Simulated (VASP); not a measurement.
# KIrO3 (Pm-3m) in VASP: single point with r2SCAN

Aim: the single point of KIrO3 with r2SCAN.

Everything below comes from runs of VASP 6.6.1. Logs are shortened: lines on timing, memory, paths and dates and some standing lists are left out, and cuts for length are marked.

**1. The cell of the first run**

Symmetry: Pm-3m, No. 221, cubic system. The conventional cell has a = 3.916 Å, b = 3.916 Å, c = 3.916 Å, α = 90.00°, β = 90.00°, γ = 90.00°. Ir (site symmetry m-3m) has 6 O at 1.96 Å within 2.6 Å. O (site symmetry 4/mmm) has 2 Ir at 1.96 Å within 2.6 Å. K (site symmetry m-3m) has 12 O at 2.77 Å and 8 Ir at 3.39 Å within 3.7 Å.

**2. Single point, r2SCAN, collinear spin, ferromagnetic start**

File POSCAR:

```
KIrO3
1.0
    3.9163978546      0.0000000000      0.0000000000
    0.0000000000      3.9163978546      0.0000000000
    0.0000000000      0.0000000000      3.9163978546
Ir O K
1 3 1
Direct
    0.0000000000      0.0000000000      0.0000000000
    0.5000000000      0.0000000000      0.0000000000
    0.0000000000      0.5000000000      0.0000000000
    0.0000000000      0.0000000000      0.5000000000
    0.5000000000      0.5000000000      0.5000000000
```

File INCAR.step1:

```
PREC = Accurate ; ENCUT = 520
ISMEAR = -1 ; SIGMA = 0.1
LREAL = F ; LASPH = T
NELM = 150 ; ISPIN = 2
MAGMOM = 4 0 0 0 0 ; LMAXMIX = 4
NBANDS = 30 ; GGA = PE
ALGO = Normal ; EDIFF = 1E-4
LWAVE = T ; LCHARG = F
```

File INCAR.step2:

```
PREC = Accurate ; ENCUT = 520
EDIFF = 1E-7 ; ISMEAR = -1
SIGMA = 0.1 ; LREAL = F
LASPH = T ; NELM = 150
ALGO = Normal ; ISIF = 2
LWAVE = F ; LCHARG = T
ISPIN = 2 ; MAGMOM = 4 0 0 0 0
LORBIT = 11 ; LMAXMIX = 4
METAGGA = R2SCAN ; LMIXTAU = T
LELF = T ; LVHAR = T
NBANDS = 30 ; ISTART = 1
```

File KPOINTS:

```
regular mesh
0
Gamma
  6 6 6
```

Potentials or basis: VASP PAW PBE potentials, release 64 (Ir, O, K_sv).

On the command line:

```console
$ cat potpaw_PBE.64/Ir/POTCAR potpaw_PBE.64/O/POTCAR potpaw_PBE.64/K_sv/POTCAR > POTCAR
$ cp INCAR.step1 INCAR
$ mpirun -np 1 vasp_std > vasp.out
$ cp INCAR.step2 INCAR
$ mpirun -np 1 vasp_std > vasp.out
```

OUTCAR:

```text
PREC = Accurate
   ENCUT = 520
   EDIFF = 1E-7
   ISMEAR = -1
   LREAL = F
   LASPH = T
   NELM = 150
   ISIF = 2
   ISPIN = 2
   LORBIT = 11
   METAGGA = R2SCAN
   ISTART = 1

 ion  position               nearest neighbor table
   1  0.000  0.000  0.000-   2 1.96   3 1.96   4 1.96   4 1.96   3 1.96   2 1.96   5 3.39   5 3.39
                             5 3.39   5 3.39   5 3.39   5 3.39   5 3.39   5 3.39
   2  0.500  0.000  0.000-   1 1.96   1 1.96   5 2.77   5 2.77   5 2.77   5 2.77
   3  0.000  0.500  0.000-   1 1.96   1 1.96   5 2.77   5 2.77   5 2.77   5 2.77
   4  0.000  0.000  0.500-   1 1.96   1 1.96   5 2.77   5 2.77   5 2.77   5 2.77
   5  0.500  0.500  0.500-   2 2.77   3 2.77   4 2.77   2 2.77   3 2.77   2 2.77   4 2.77   2 2.77
                             3 2.77   4 2.77   3 2.77   4 2.77   1 3.39   1 3.39   1 3.39   1 3.39

  LATTYP: Found a simple cubic cell.
 ALAT       =     3.9163978546

  Lattice vectors:

 A1 = (   3.9163978546,   0.0000000000,   0.0000000000)
 A2 = (   0.0000000000,   3.9163978546,   0.0000000000)
 A3 = (   0.0000000000,   0.0000000000,   3.9163978546)

Analysis of symmetry for initial positions (statically):
=====================================================================
 Subroutine PRICEL returns:
 Original cell was already a primitive cell.

 Routine SETGRP: Setting up the symmetry group for a
 simple cubic supercell.

 Subroutine GETGRP returns: Found 48 space group operations
 (whereof 48 operations were pure point group operations)
 out of a pool of 48 trial point group operations.

The static configuration has the point symmetry O_h .

Analysis of symmetry for dynamics (positions and initial velocities):
=====================================================================
 Subroutine PRICEL returns:
 Original cell was already a primitive cell.

 Routine SETGRP: Setting up the symmetry group for a
 simple cubic supercell.

 Subroutine GETGRP returns: Found 48 space group operations
 (whereof 48 operations were pure point group operations)
 out of a pool of 48 trial point group operations.

The dynamic configuration has the point symmetry O_h .

Analysis of structural, dynamic, and magnetic symmetry:
=====================================================================
 Subroutine PRICEL returns:
 Original cell was already a primitive cell.

 Routine SETGRP: Setting up the symmetry group for a
 simple cubic supercell.

 Subroutine GETGRP returns: Found 48 space group operations
 (whereof 48 operations were pure point group operations)
 out of a pool of 48 trial point group operations.

The overall configuration has the point symmetry O_h .

 Subroutine INISYM returns: Found 48 space group operations
 (whereof 48 operations are pure point group operations),
 and found     1 'primitive' translations

----------------------------------------------------------------------------------------

                                     Primitive cell

  volume of cell :      60.0704

  direct lattice vectors                    reciprocal lattice vectors
     3.916397855  0.000000000  0.000000000     0.255336673  0.000000000  0.000000000
     0.000000000  3.916397855  0.000000000     0.000000000  0.255336673  0.000000000
     0.000000000  0.000000000  3.916397855     0.000000000  0.000000000  0.255336673

  length of vectors
     3.916397855  3.916397855  3.916397855     0.255336673  0.255336673  0.255336673

  position of ions in fractional coordinates (direct lattice)
     0.000000000  0.000000000  0.000000000
     0.500000000  0.000000000  0.000000000
     0.000000000  0.500000000  0.000000000
     0.000000000  0.000000000  0.500000000
     0.500000000  0.500000000  0.500000000

  ion indices of the primitive-cell ions
   primitive index   ion index
                 1           1
                 2           2
                 3           3
                 4           4
                 5           5

----------------------------------------------------------------------------------------

[... 24 lines left out ...]
 Following reciprocal coordinates:
            Coordinates               Weight
  0.000000  0.000000  0.000000      1.000000
  0.166667  0.000000  0.000000      6.000000
  0.333333  0.000000  0.000000      6.000000
  0.500000  0.000000  0.000000      3.000000
  0.166667  0.166667  0.000000     12.000000
  0.333333  0.166667  0.000000     24.000000
[... 12 lines left out ...]
  0.500000  0.500000  0.333333      6.000000
  0.500000  0.500000  0.500000      1.000000
   k-points           NKPTS =     20   k-points in BZ     NKDIM =     20   number of bands    NBANDS=     30
   number of dos      NEDOS =    301   number of ions     NIONS =      5
   total plane-waves  NPLWV =  27000
   dimension x,y,z NGX =    30 NGY =   30 NGZ =   30
   dimension x,y,z NGXF=    60 NGYF=   60 NGZF=   60
   ions per type =               1   3   1
   NGX,Y,Z   is equivalent  to a cutoff of  12.73, 12.73, 12.73 a.u.
   NGXF,Y,Z  is equivalent  to a cutoff of  25.47, 25.47, 25.47 a.u.
 SYSTEM =  unknown system
   PREC   = accura    normal or accurate (medium, high low for compatibility)
   ISTART =      1    job   : 0-new  1-cont  2-samecut
   ICHARG =      0    charge: 1-file 2-atom 10-const
   ISPIN  =      2    spin polarized calculation?
   LNONCOLLINEAR =      F non collinear calculations
   LSORBIT =      F    spin-orbit coupling
   LASPH  =      T    aspherical Exc in radial PAW
   ENCUT  =  520.0 eV  38.22 Ry    6.18 a.u.   7.28  7.28  7.28*2*pi/ulx,y,z
   NELM   =    150;   NELMIN=  2; NELMDL=  0     # of ELM steps
   EDIFF  = 0.1E-06   stopping-criterion for ELM
   LREAL  =      F    real-space projection
   EDIFFG = 0.1E-05   stopping-criterion for IOM
   NSW    =      0    number of steps for IOM
   IBRION =     -1    ionic relax: 0-MD 1-quasi-New 2-CG
   NFREE  =      0    steps in history (QN), initial steepest desc. (CG)
   ISIF   =      2    stress and relaxation
   ISYM   =      2    0-nonsym 1-usesym 2-fastsym
   POTIM  = 0.5000    time-step for ionic-motion
   TEBEG  =    0.0;   TEEND  =   0.0 temperature during run
   PSTRESS=    0.0 pullay stress
   NELECT =      36.0000    total number of electrons
   NUPDOWN=      -1.0000    fix difference up-down
   EMIN   =  10.00;   EMAX   =-10.00  energy-range for DOS
   EFERMI =   0.00;   METHOD = LEGACY
   ISMEAR =    -1;   SIGMA  =   0.10  broadening in eV -4-tet -1-fermi 0-gaus
   EFERMI_NEDOS =   21; number of points for ismear=-14 and -15
   IALGO  =     38    algorithm
   IMIX   =      4    mixing-type and parameters
     AMIX     =   0.40;   BMIX     =  1.00
     AMIX_MAG =   1.60;   BMIX_MAG =  1.00
  volume/ion in A,a.u.               =      12.01        81.07
  Fermi-wavevector in a.u.,A,eV,Ry     =   1.380243  2.608281 25.920058  1.905071
  Thomas-Fermi vector in A             =   2.505138
   LORBIT       =     11    0 simple, 1 ext, 2 COOP (PROOUT), +10 PAW based schemes
   METAGGA = R2SCAN    functional components
   LHFCALC =     F    Hartree Fock is set to
   AEXX    =    0.0000 exact exchange contribution
   IVDW    =     0    specifies the selected vdW correction
   LEPSILON=     F    determine dielectric tensor
   LRPA    =     F    only Hartree local field effects (RPA)
 spin polarized calculation
  energy-cutoff  :      520.00
  volume of cell :       60.07
 maximum number of plane-waves:      1647
 NGX is ok and might be reduce to    30
   NGX = 15   NGY = 15   NGZ = 15

 number of electron      36.0000001 magnetization       0.0004854

 Free energy of the ion-electron system (eV)
  ---------------------------------------------------
  ext. energy  EPLUGINS =         0.00000000
  ---------------------------------------------------
  free energy    TOTEN  =       -81.40470239 eV

  energy without entropy =      -81.28040734  energy(sigma->0) =      -81.34255486

 E-fermi :   3.5785     XC(G=0): -11.9246

 val. band max:        3.3658854969   @ k =   0.5000   0.0000   0.0000
 cond. band min:       3.5820049513   @ k =   0.3333   0.3333   0.0000
 fundamental gap:      0.2161194544
 Fermi energy:         3.5784521336

 spin component 1

 k-point     1 :       0.0000    0.0000    0.0000
  band No.  band energies     occupation
      1     -26.0100      1.00000
      2     -17.0351      1.00000
      3     -16.1383      1.00000
      4     -16.1383      1.00000
      5      -8.8064      1.00000
      6      -8.8064      1.00000
[... 649 lines left out ...]
     29      18.4052      0.00000
     30      18.4052      0.00000
 Fermi energy:         3.5784521336

 spin component 2

 k-point     1 :       0.0000    0.0000    0.0000
  band No.  band energies     occupation
      1     -26.0100      1.00000
      2     -17.0350      1.00000
      3     -16.1382      1.00000
      4     -16.1382      1.00000
      5      -8.8064      1.00000
      6      -8.8064      1.00000
[... 649 lines left out ...]
     29      18.4052      0.00000
     30      18.4053      0.00000

------------------------ aborting loop because EDIFF is reached ----------------------------------------

  FORCE on cell =-STRESS in cart. coord.  units (eV):
  Direction    XX          YY          ZZ          XY          YZ          ZX
  --------------------------------------------------------------------------------------
  -------------------------------------------------------------------------------------
  Total        0.4112427      0.4112427      0.4112427     -0.0000000      0.0000000      0.0000000
  in kB       10.9685289     10.9685289     10.9685289     -0.0000000      0.0000000      0.0000000
  external PRESSURE =      10.9685289 kB  Pullay stress =       0.0000000 kB

 VOLUME and BASIS-vectors are now :
 -----------------------------------------------------------------------------
  energy-cutoff  :      520.00
  volume of cell :       60.07
      direct lattice vectors                 reciprocal lattice vectors
     3.916397855  0.000000000  0.000000000     0.255336673  0.000000000  0.000000000
     0.000000000  3.916397855  0.000000000     0.000000000  0.255336673  0.000000000
     0.000000000  0.000000000  3.916397855     0.000000000  0.000000000  0.255336673

 POSITION                                       TOTAL-FORCE (eV/Angst)
 -----------------------------------------------------------------------------------
      0.00000      0.00000      0.00000         0.000000      0.000000      0.000000
      1.95820      0.00000      0.00000         0.000000      0.000000      0.000000
      0.00000      1.95820      0.00000         0.000000      0.000000      0.000000
      0.00000      0.00000      1.95820         0.000000      0.000000      0.000000
      1.95820      1.95820      1.95820         0.000000      0.000000      0.000000
 -----------------------------------------------------------------------------------
    total drift:                                0.000000     -0.000000      0.000000

  FREE ENERGIE OF THE ION-ELECTRON SYSTEM (eV)
  ---------------------------------------------------
  free  energy   TOTEN  =       -81.4047023863 eV

  energy  without entropy=      -81.2804073411  energy(sigma->0) =      -81.34255486

 total charge

# of ion       s       p       d       tot
------------------------------------------
    1        0.609   0.906   6.647   8.162
    2        1.562   3.470   0.000   5.032
    3        1.562   3.470   0.000   5.032
    4        1.562   3.470   0.000   5.032
    5        1.963   5.699   0.047   7.709
--------------------------------------------------
tot          7.257  17.016   6.694  30.967

 magnetization (x)

# of ion       s       p       d       tot
------------------------------------------
    1        0.000   0.000   0.000   0.000
    2        0.000   0.000   0.000   0.000
    3        0.000   0.000   0.000   0.000
    4        0.000   0.000   0.000   0.000
    5       -0.000   0.000   0.000   0.000
--------------------------------------------------
tot          0.000   0.000   0.000   0.000
```

Run time: 6.3 min. Hardware: 1 thread of AMD EPYC 7R43 (Zen 3), shared host; peak memory 0.2 GiB.

Results:

```
Free energy                                           : -81.4047 eV
Pressure                                              : 1.1 GPa
Band gap on the k mesh                                : zero (filled and empty bands overlap)
Net moment                                            : 0.00 μB per cell
Valence electrons inside the program's atomic spheres : Ir 8.16; O 5.03; K 7.71
```

Caveat: the PAW data sets were made with another functional, which shifts forces and pressure a little; spin-orbit coupling is left out, which moves the levels of the heavy elements.
